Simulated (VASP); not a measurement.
All values below come from PBE GGA, VASP's PBE PAW potentials (set 64) (plane waves; VASP).

VASP ran on this input.

File POSCAR:
```
Ga35N36
1
    4.8683178924    -8.4321738171     0.0000000000
    4.8683178924     8.4321738171     0.0000000000
    0.0000000000     0.0000000000    10.5562839808
Ga N
35 36
Direct
  0.2220930153   0.1112008086   0.2498132421
  0.1106408412   0.2215802459   0.9996492761
  0.2216767971   0.1101549202   0.7506029111
  0.1123220333   0.2212195704   0.5018283854
  0.2223984056   0.4445629705   0.2491112809
  0.1106002804   0.5555120188   0.9995401410
  0.2184961565   0.4423022833   0.7492063677
  0.1122600667   0.5575241636   0.5017328575
  0.2219881154   0.7774651734   0.2497534787
  0.1110125682   0.8888124018   0.0005618740
  0.2217943496   0.7775898623   0.7505676042
  0.1107628414   0.8886292296   0.4995335696
  0.5550248722   0.1108881744   0.2502134785
  0.4441376378   0.2214600565   0.9995488086
  0.5555874913   0.1108941094   0.7501862669
  0.4417674555   0.2212468726   0.5017999431
  0.5549854602   0.4445705753   0.2491508826
  0.4442062406   0.5554024661   0.9982376987
  0.5570303354   0.4422712569   0.7493796955
  0.5551136818   0.7772936622   0.2490409487
  0.4441269399   0.8891098215   0.9995721126
  0.5572026538   0.7811132066   0.7493492059
  0.4416545794   0.8868490402   0.5017229113
  0.8888340025   0.1109351366   0.2502052445
  0.7777215283   0.2221790684   0.0006069595
  0.8885122863   0.1108862381   0.7502015244
  0.7774208755   0.2220484712   0.4995320446
  0.8887124819   0.4446490820   0.2501956494
  0.7781674404   0.5556186447   0.9995529059
  0.8883974376   0.4437147978   0.7501788764
  0.7779710301   0.5576660799   0.5018128281
  0.8883675554   0.7775673478   0.2498634118
  0.7782140618   0.8891457973   0.9995676427
  0.8891049317   0.7776952891   0.7505307757
  0.7780202173   0.8870625021   0.5017543689
  0.2216576088   0.1104298557   0.4380809620
  0.1108521880   0.2216783101   0.1872673239
  0.2219070548   0.1105824564   0.9383170598
  0.1103700590   0.2207666137   0.6888946018
  0.2001070949   0.4333109048   0.4326927530
  0.1107242865   0.5557658776   0.1872320187
  0.2208964857   0.4437015738   0.9386399042
  0.1103151886   0.5556540301   0.6889144727
  0.2215516487   0.7776586166   0.4380807683
  0.1108109250   0.8887570896   0.1884850394
  0.2218945746   0.7777872895   0.9382483186
  0.1109335922   0.8885047933   0.6879538708
  0.5547993243   0.1106629962   0.4383800390
  0.4438408576   0.2216834159   0.1872915516
  0.5558371494   0.1111553074   0.9381853719
  0.4435670336   0.2207334234   0.6889221338
  0.5657917082   0.4333966157   0.4328147337
  0.4441473747   0.5554829711   0.1872903607
  0.5559161126   0.4436615244   0.9387695321
  0.4442023780   0.5552316782   0.7114276881
  0.5661117386   0.7993745975   0.4326161914
  0.4437984133   0.8889256663   0.1872442204
  0.5559965597   0.7787906304   0.9387528048
  0.4436498028   0.8890049477   0.6888217781
  0.8886858609   0.1107358129   0.4384012201
  0.7774931119   0.2221366395   0.1888106434
  0.8885665663   0.1111819512   0.9381897206
  0.7775121668   0.2218409461   0.6877807139
  0.8886677012   0.4446920735   0.4383545949
  0.7778619628   0.5557724991   0.1872553644
  0.8885198783   0.4438717462   0.9381694750
  0.7785005662   0.5557130851   0.6889233149
  0.8889834177   0.7778149883   0.4381339774
  0.7779923426   0.8889265753   0.1872396789
  0.8891880213   0.7778736015   0.9381870595
  0.7785685772   0.8890455508   0.6889105658
```

INCAR:
```
SYSTEM = Ga35N36
PREC = Normal; ENCUT = 400; LREAL = Auto
LASPH = .TRUE.; ISYM = 0; NELECT = 283.0
EDIFF = 1E-5; NELM = 100; NELMIN = 4
ALGO = Fast; LMAXMIX = 4
ISMEAR = 0; SIGMA = 0.05
GGA = PE
ISPIN = 2; MAGMOM = 71*0.0141; NUPDOWN = 1
IBRION = 2; NSW = 120; ISIF = 2
EDIFFG = -0.03
LWAVE = .FALSE.; LCHARG = .FALSE.; LORBIT = 10
```

**KPOINTS**
```
Automatic mesh
0
G
1 1 1
```

POTCAR, in this order: Ga N (PBE.64 set). Program: vasp_gam.

Output

### OSZICAR
```
       N       E                     dE             d eps       ncg     rms          rms(c)
DAV:   1     0.197500662063E+04    0.19750E+04   -0.12742E+05   720   0.121E+03
DAV:   2    -0.261844193074E+03   -0.22369E+04   -0.21402E+04   904   0.290E+02
DAV:   3    -0.487022663524E+03   -0.22518E+03   -0.22109E+03   872   0.979E+01
DAV:   4    -0.493878722031E+03   -0.68561E+01   -0.68067E+01   928   0.175E+01
DAV:   5    -0.494069318172E+03   -0.19060E+00   -0.19021E+00   912   0.273E+00    0.525E+01
RMM:   6    -0.429765323263E+03    0.64304E+02   -0.28669E+02   720   0.285E+01    0.241E+01
RMM:   7    -0.432049231620E+03   -0.22839E+01   -0.63397E+01   721   0.141E+01    0.171E+01
RMM:   8    -0.429293893012E+03    0.27553E+01   -0.13405E+01   726   0.669E+00    0.106E+01
RMM:   9    -0.428851321825E+03    0.44257E+00   -0.56541E+00   720   0.454E+00    0.671E+00
RMM:  10    -0.428728034111E+03    0.12329E+00   -0.12234E+00   722   0.248E+00    0.378E+00
RMM:  11    -0.428578112602E+03    0.14992E+00   -0.27729E-01   738   0.107E+00    0.299E+00
RMM:  12    -0.428569216074E+03    0.88965E-02   -0.16789E-01   748   0.711E-01    0.233E+00
RMM:  13    -0.428583995577E+03   -0.14780E-01   -0.12771E-01   750   0.608E-01    0.151E+00
RMM:  14    -0.428593027117E+03   -0.90315E-02   -0.15183E-01   789   0.605E-01    0.393E-01
RMM:  15    -0.428598010693E+03   -0.49836E-02   -0.22665E-02   773   0.283E-01    0.236E-01
RMM:  16    -0.428599212217E+03   -0.12015E-02   -0.56537E-03   773   0.136E-01    0.160E-01
RMM:  17    -0.428599784240E+03   -0.57202E-03   -0.27301E-03   765   0.966E-02    0.427E-02
RMM:  18    -0.428599886122E+03   -0.10188E-03   -0.10656E-03   876   0.519E-02    0.458E-02
RMM:  19    -0.428599891164E+03   -0.50422E-05   -0.89664E-05   658   0.197E-02
   1 F= -.42859989E+03 E0= -.42858435E+03  d E =-.428600E+03  mag=     1.0000
       N       E                     dE             d eps       ncg     rms          rms(c)
DAV:   1    -0.428599919434E+03   -0.33312E-04   -0.36062E-02   784   0.481E-01    0.495E-02
RMM:   2    -0.428599988754E+03   -0.69320E-04   -0.83405E-04   720   0.653E-02    0.238E-02
RMM:   3    -0.428599997295E+03   -0.85414E-05   -0.12958E-04   741   0.240E-02    0.144E-02
RMM:   4    -0.428599995520E+03    0.17752E-05   -0.22754E-05   452   0.106E-02
   2 F= -.42860000E+03 E0= -.42858447E+03  d E =-.104356E-03  mag=     1.0000
       N       E                     dE             d eps       ncg     rms          rms(c)
DAV:   1    -0.428600057085E+03   -0.59789E-04   -0.49295E-03   832   0.178E-01    0.175E-02
RMM:   2    -0.428600066292E+03   -0.92075E-05   -0.10928E-04   718   0.239E-02    0.804E-03
RMM:   3    -0.428600066849E+03   -0.55711E-06   -0.12927E-05   434   0.827E-03    0.449E-03
RMM:   4    -0.428600066614E+03    0.23477E-06   -0.26680E-06   430   0.366E-03
   3 F= -.42860007E+03 E0= -.42858453E+03  d E =-.175451E-03  mag=     1.0000
```

OUTCAR:
```
------------------------ aborting loop because EDIFF is reached ----------------------------------------
  FORCE on cell =-STRESS in cart. coord.  units (eV):
  Direction    XX          YY          ZZ          XY          YZ          ZX
  --------------------------------------------------------------------------------------
  Total      -23.6063990    -23.2504920    -29.2257469     -0.0505432      0.0179426     -0.0250282
  in kB      -43.6396025    -42.9816606    -54.0277226     -0.0934360      0.0331694     -0.0462680
  external PRESSURE =     -46.8829952 kB  Pullay stress =       0.0000000 kB
  volume of cell :      866.68
      direct lattice vectors                 reciprocal lattice vectors
     4.868317892 -8.432173817  0.000000000     0.102704879 -0.059296690  0.000000000
     4.868317892  8.432173817  0.000000000     0.102704879  0.059296690  0.000000000
     0.000000000  0.000000000 10.556283981     0.000000000  0.000000000  0.094730305
  FREE ENERGIE OF THE ION-ELECTRON SYSTEM (eV)
  ---------------------------------------------------
  free  energy   TOTEN  =      -428.6000666144 eV

  energy  without entropy=     -428.5689988878  energy(sigma->0) =     -428.58453275

 total charge

# of ion       s       p       d       tot
------------------------------------------
    1        0.983   1.335   0.350   2.668
    2        0.986   1.343   0.354   2.682
    3        0.984   1.342   0.355   2.681
    4        0.992   1.363   0.358   2.713
    5        0.985   1.349   0.353   2.687
    6        0.986   1.343   0.354   2.682
    7        0.985   1.362   0.361   2.708
    8        0.992   1.363   0.358   2.713
    9        0.983   1.335   0.349   2.667
   10        0.984   1.339   0.352   2.676
   11        0.984   1.342   0.354   2.681
   12        0.986   1.343   0.354   2.683
   13        0.982   1.328   0.347   2.657
   14        0.986   1.343   0.354   2.682
   15        0.985   1.343   0.355   2.683
   16        0.991   1.363   0.358   2.712
   17        0.985   1.348   0.353   2.686
   18        0.980   1.323   0.348   2.650
   19        0.985   1.362   0.361   2.708
   20        0.985   1.349   0.353   2.687
   21        0.986   1.343   0.354   2.682
   22        0.985   1.362   0.361   2.708
   23        0.992   1.363   0.358   2.713
   24        0.982   1.328   0.347   2.656
   25        0.983   1.336   0.351   2.670
   26        0.985   1.344   0.355   2.683
   27        0.981   1.327   0.345   2.654
   28        0.982   1.328   0.347   2.657
   29        0.985   1.342   0.353   2.681
   30        0.985   1.343   0.355   2.683
   31        0.991   1.363   0.358   2.712
   32        0.983   1.334   0.349   2.667
   33        0.986   1.343   0.354   2.682
   34        0.984   1.342   0.354   2.681
   35        0.992   1.363   0.358   2.713
   36        1.232   2.441   0.000   3.672
   37        1.234   2.433   0.000   3.667
   38        1.232   2.439   0.000   3.671
   39        1.231   2.444   0.000   3.675
   40        1.265   2.327   0.000   3.592
   41        1.234   2.433   0.000   3.667
   42        1.235   2.431   0.000   3.666
   43        1.231   2.444   0.000   3.675
   44        1.232   2.441   0.000   3.672
   45        1.232   2.437   0.000   3.669
   46        1.232   2.439   0.000   3.671
   47        1.232   2.438   0.000   3.669
   48        1.244   2.408   0.000   3.652
   49        1.234   2.433   0.000   3.667
   50        1.232   2.439   0.000   3.671
   51        1.231   2.444   0.000   3.675
   52        1.265   2.327   0.000   3.592
   53        1.234   2.428   0.000   3.661
   54        1.235   2.431   0.000   3.666
   55        1.262   2.332   0.000   3.594
   56        1.264   2.328   0.000   3.592
   57        1.234   2.433   0.000   3.667
   58        1.235   2.431   0.000   3.666
   59        1.231   2.444   0.000   3.675
   60        1.244   2.408   0.000   3.652
   61        1.232   2.436   0.000   3.668
   62        1.232   2.439   0.000   3.671
   63        1.232   2.438   0.000   3.669
   64        1.244   2.408   0.000   3.652
   65        1.234   2.433   0.000   3.667
   66        1.232   2.439   0.000   3.671
   67        1.231   2.444   0.000   3.675
   68        1.232   2.440   0.000   3.672
   69        1.234   2.433   0.000   3.667
   70        1.232   2.439   0.000   3.671
   71        1.231   2.444   0.000   3.675
--------------------------------------------------
tot         79.017 134.307  12.379 225.703

 magnetization (x)

# of ion       s       p       d       tot
------------------------------------------
    1        0.002   0.000  -0.007  -0.004
    2        0.002   0.003  -0.006  -0.001
    3        0.002   0.000  -0.006  -0.004
    4       -0.003  -0.004   0.004  -0.004
    5       -0.002  -0.006   0.002  -0.006
    6        0.002   0.003  -0.006  -0.001
    7       -0.003  -0.008   0.003  -0.007
    8       -0.003  -0.004   0.004  -0.004
    9        0.002   0.000  -0.007  -0.004
   10        0.003   0.001  -0.007  -0.004
...
```
(Selected blocks of OUTCAR.)

File CONTCAR:
```
Ga35N36
   1.00000000000000
     4.8683178924000003   -8.4321738171000007    0.0000000000000000
     4.8683178924000003    8.4321738171000007    0.0000000000000000
     0.0000000000000000    0.0000000000000000   10.5562839808000000
  Ga              N
    35    36
Direct
     0.2220991404373935    0.1111841157480353    0.2498094370049644
     0.1106461249728058    0.2215703107140602    0.9995669398388582
     0.2216850906181621    0.1101728234440786    0.7505877401007152
     0.1123405157545072    0.2212577781886942    0.5018097490977488
     0.2224040341501676    0.4445651385202564    0.2491439223935893
     0.1106109977361361    0.5555583390331401    0.9995472063961904
     0.2184642765468666    0.4423051952733701    0.7492346491040038
     0.1122948439335386    0.5575486584993294    0.5017408906938230
     0.2220060446882758    0.7774897950390719    0.2497482731724354
     0.1110486722453247    0.8888178802318221    0.0005269008785573
     0.2217804205377216    0.7776113676618082    0.7505645488625068
     0.1107729698069394    0.8886406426912004    0.4996044488937165
     0.5550011042492444    0.1108743484639238    0.2502120813023379
     0.4441301338037469    0.2214977085419917    0.9996300995692563
     0.5555753812461092    0.1108869602127498    0.7501542826673447
     0.4417680850599636    0.2212687548057892    0.5017898833394387
     0.5549857915394474    0.4445601366307973    0.2491542437046567
     0.4442445283901662    0.5553991851756370    0.9981376399228390
     0.5570045768037016    0.4422759126066548    0.7493941826123899
     0.5551003821960325    0.7772883192870614    0.2490568348245481
     0.4441383456714647    0.8891002808727638    0.9995887326381333
     0.5571600829325073    0.7810888983911931    0.7493661963092423
     0.4416777856948125    0.8868460587373136    0.5016977872835577
     0.8888261974976197    0.1109271731695507    0.2502133189832696
     0.7777446284265735    0.2221624130050530    0.0006051546446180
     0.8885108440662108    0.1109065273244823    0.7501753837096631
     0.7774088993069513    0.2220392964517702    0.4996084593672926
     0.8887102252380293    0.4446522405689534    0.2501987081332719
     0.7781613630505476    0.5556478581411125    0.9995652459471381
     0.8884232808095053    0.4437195534157705    0.7501399976767787
     0.7779307402680068    0.5576179642989958    0.5018061461867447
     0.8883513512246716    0.7775457880100892    0.2498406065811853
     0.7781782553910035    0.8891088608542057    0.9995747030252049
     0.8891322380582244    0.7776897490488410    0.7505475333430375
     0.7780190265878545    0.8870444072710780    0.5017732459300606
     0.2216387485110689    0.1104153233250588    0.4380932437306347
     0.1108080419155315    0.2216583801838596    0.1872784921836667
     0.2218823485323568    0.1105656840339118    0.9382844545810793
     0.1103672315069057    0.2207647713235045    0.6888890337443071
     0.2001169615151857    0.4332957081565796    0.4327313706177747
     0.1106985999408997    0.5557457558880352    0.1872271201266215
     0.2208875492193457    0.4436755991824914    0.9386633351309049
     0.1103100499496753    0.5556729456936109    0.6888784975787241
     0.2215626119978048    0.7776626343168747    0.4380662533625792
     0.1108069701654632    0.8887444670980220    0.1884943261636252
     0.2218737870962322    0.7777908668015329    0.9382423301791849
     0.1108893462527897    0.8884840197632606    0.6879278187520269
     0.5547830724583037    0.1106438340824692    0.4383886780847879
     0.4438354775792383    0.2216597140750363    0.1872729744830448
     0.5558368993700080    0.1111443616256133    0.9381651843001154
     0.4435736416439575    0.2207642514791145    0.6889115126018682
     0.5658351325744307    0.4334221410101365    0.4328294120993756
     0.4441528803536109    0.5554808742513339    0.1873154441806305
     0.5559254934389615    0.4436758809587970    0.9387800625695897
     0.4442527967910806    0.5552675023883609    0.7114627863577976
     0.5660824249112966    0.7993289036678630    0.4326461621355058
     0.4437899894478199    0.8889102566992970    0.1872460906250673
     0.5560039950806165    0.7787917529840486    0.9387600288402430
     0.4436474043618888    0.8890102829494537    0.6888283522990551
     0.8887130212433760    0.1107336438539167    0.4383885584112941
     0.7775191151464521    0.2221340355841475    0.1888028000938745
     0.8885759853793782    0.1111804637463976    0.9381818870620775
     0.7775064814015930    0.2218413578905205    0.6877660882332206
     0.8886488321528486    0.4446735824034246    0.4383660393311689
     0.7779013857731473    0.5558009728133904    0.1872613137916275
     0.8885216901163230    0.4439010506496474    0.9381589207001721
     0.7785144147231975    0.5557436058642773    0.6889095963669083
     0.8889565779268248    0.7778107477525171    0.4381403219559733
     0.7780248355809997    0.8889423014138146    0.1872444614563289
     0.8891768890419262    0.7778600843950233    0.9381958672083611
     0.7785889381592610    0.8890598013640395    0.6888710067216570
```

**OUTCAR**
```
 val. band max:        2.3528427933   @ k =   0.0000   0.0000   0.0000

 cond. band min:       2.3999547337   @ k =   0.0000   0.0000   0.0000


 Fermi energy:         2.3669818419

 spin component 1

 k-point     1 :       0.0000    0.0000    0.0000
  band No.  band energies     occupation
      1     -13.0811      1.00000
      2     -12.2723      1.00000
      3     -12.2044      1.00000
      4     -11.8657      1.00000
      5     -11.8651      1.00000
      6     -11.8237      1.00000
      7     -11.8201      1.00000
      8     -11.8194      1.00000
      9     -11.7453      1.00000
     10     -11.2387      1.00000
     11     -11.2385      1.00000
     12     -11.2375      1.00000
     13     -11.1804      1.00000
     14     -11.1637      1.00000
     15     -11.1629      1.00000
     16     -11.1561      1.00000
     17     -11.1559      1.00000
     18     -11.1409      1.00000
     19     -11.1401      1.00000
     20     -11.1352      1.00000
     21     -10.9537      1.00000
     22     -10.8393      1.00000
     23     -10.4686      1.00000
     24     -10.4647      1.00000
     25     -10.4640      1.00000
     26     -10.4507      1.00000
     27     -10.4231      1.00000
     28     -10.4222      1.00000
     29     -10.4123      1.00000
     30     -10.4006      1.00000
     31     -10.3197      1.00000
     32     -10.3195      1.00000
     33     -10.3034      1.00000
     34     -10.2961      1.00000
     35     -10.2954      1.00000
     36     -10.2571      1.00000
     37      -4.2017      1.00000
     38      -3.5432      1.00000
     39      -3.4877      1.00000
     40      -3.4872      1.00000
     41      -3.4207      1.00000
     42      -3.3344      1.00000
     43      -3.3334      1.00000
     44      -3.2906      1.00000
     45      -3.2833      1.00000
     46      -3.2831      1.00000
     47      -3.1144      1.00000
     48      -2.9616      1.00000
     49      -2.9547      1.00000
...
```

At this cut-off the stress carries a Pulay error, which pulls relaxed volumes low. The cell is charged, with a uniform compensating background: the total energy and the pressure are uncorrected for this, so the large negative pressure is no measure of how far GaN is from its equilibrium volume. The total moment was held at 1 μB, and this run doesn't show whether another spin state lies lower. The printed band edges are the levels around the Fermi energy in the cell with the vacancy, partly filled by the smearing, and their distance isn't the band gap of GaN. The supercell is sampled at Γ alone, which is coarse: total energies, pressure and levels can be off, energies of defects by several tenths of an eV.

The cell is a supercell with a defect, built from GaN (wurtzite): vac_Ga, charge +2.
